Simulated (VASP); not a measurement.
VASP runs on TlBi$_{2}$ (space group P6/mmm) share one base input (LDA (Ceperley-Alder, Perdew-Zunger), plane waves, VASP's LDA PAW potentials (set 64)) and change the settings named in each case.

File POSCAR:
```
TlBi2
1
    5.7086600000     0.0000000000     0.0000000000
   -2.8543300000     4.9438450000     0.0000000000
    0.0000000000     0.0000000000     3.3937600000
Tl Bi
1 2
Direct
  0.0000000000   0.0000000000   0.0000000000
  0.6666670000   0.3333330000   0.5000000000
  0.3333330000   0.6666670000   0.5000000000
```

File KPOINTS:
```
Automatic mesh
0
Gamma
6 6 8
0 0 0
```

INCAR:
```
! general
SYSTEM   =  TlBi2
PREC     =  Accurate
ENCUT    =  300   ! plane-wave cut-off (eV)
LREAL    =  .FALSE.   ! projection in real space or not
LASPH    =  .TRUE.

! electronic loop
EDIFF    =  1E-6   ! SCF stop (eV)
NELM     =  100   ! most electronic steps
ALGO     =  Normal
LMAXMIX  =  4   ! l cut-off of mixed one-centre charges

! smearing
ISMEAR   =  0   ! Gaussian
SIGMA    =  0.136

! ions
ISIF     =  2   ! forces and stress, cell fixed

! output
LWAVE    =  .FALSE.
LCHARG   =  .FALSE.
```

POTCAR, in this order: Tl_d Bi_d (LDA.64 set). Program: vasp_std.

| change | E(σ→0) (eV/atom) | pressure (GPa) | −TS (eV) |
|---|---|---|---|
| base run | -4.0144 | -3.69 | -0.0166 |
| GGA = PS, POTCAR Tl_d Bi_d (PBE.64 set) | -3.7675 | -2.42 | -0.0165 |
| GGA_COMPAT = .FALSE., LNONCOLLINEAR = .TRUE., LSORBIT = .TRUE., MAGMOM = 0.0 0.0 0.0 0.0 0.0 0.0 0.0 0.0 0.0, program vasp_ncl | -4.6666 | (withheld) | (withheld) |
| KPOINTS 1×1×1 Γ-centred mesh | -5.6387 | -20.44 | -0.1222 |

**Question.** Complete the blanks.

**Answer.** 
- GGA_COMPAT = .FALSE., LNONCOLLINEAR = .TRUE., LSORBIT = .TRUE., MAGMOM = 0.0 0.0 0.0 0.0 0.0 0.0 0.0 0.0 0.0, program vasp_ncl, pressure (GPa): -2.96
- GGA_COMPAT = .FALSE., LNONCOLLINEAR = .TRUE., LSORBIT = .TRUE., MAGMOM = 0.0 0.0 0.0 0.0 0.0 0.0 0.0 0.0 0.0, program vasp_ncl, −TS (eV): -0.0205

Energies of different potentials or functionals have different zeros.  Unless said otherwise, spin-orbit coupling is left out, though it shifts the bands of the heavy elements here. At 300 eV the pressure can carry a Pulay error.

Left out are runs that ran out of time, are held back, or changed the cell or the kind of run, fixed moments of cells without a moment, rows past the twelfth, gaps on odd meshes, pressures of charged cells and columns that move by less than the noise.

The structure comes from a computed database's TlBi2 entry (P6/mmm); how it stands against other phases isn't given here. The cell was not relaxed at this level.
